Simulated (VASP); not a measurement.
Here is a VASP 6.6.1 calculation.

INCAR

```
SYSTEM = MoN2
ALGO     = Normal         ! electronic algorithm
EDIFF    = 1E-7           ! SCF threshold, eV
ENCUT    = 450            ! plane-wave cutoff, eV
GGA      = PE             ! functional
ISIF     = 2              ! what is computed and relaxed
ISMEAR   = 0              ! smearing method
IVDW     = 12             ! dispersion correction
LASPH    = .TRUE.         ! aspherical terms in the spheres
LCHARG   = .FALSE.        ! write CHGCAR
LREAL    = .FALSE.        ! projectors in reciprocal space
LWAVE    = .FALSE.        ! write WAVECAR
NBANDS   = 19             ! bands
NELM     = 80             ! most SCF steps
PREC     = Accurate       ! precision mode
SIGMA    = 0.02           ! smearing width, eV
```

KPOINTS

```
k-points
0
G
  9 9 9
  0 0 0
```

Contents of POSCAR:

```
MoN2
1.0
    1.4270000000      0.8238788300      5.3126666700
   -1.4270000000      0.8238788300      5.3126666700
    0.0000000000     -1.6477576700      5.3126666700
Mo N
1 2
Direct
    1.0000000000      0.0000000000      0.0000000000
    0.2580000000      0.2580000000      0.2580000000
    0.4020000000      0.4020000000      0.4020000000
```

Potentials or basis: VASP PAW PBE potentials, release 64 (Mo_sv, N).

Run with:

```console
$ cat potpaw_PBE.64/Mo_sv/POTCAR potpaw_PBE.64/N/POTCAR > POTCAR
$ mpirun -np 1 vasp_std > vasp.out
```

**Question.** Estimate the largest force.

**Answer.** 0.761 eV/Å.

**Question.** What does it give for the band gap on the k mesh?

**Answer.** None (metal or under the smearing width).

**Question.** Predict the dispersion energy per atom.

**Answer.** -0.247 eV.

Forces on the atoms (eV/Å):
```
Mo   0.000  0.000 -0.731
N    0.000  0.000 -0.030
N    0.000  0.000  0.761
```

Time and hardware: the PBE+D3(BJ) single point behind this (3 atoms in its input) took 65 s of wall time on one MPI rank of Intel Xeon 6975P-C (Granite Rapids). The host was shared with other jobs.
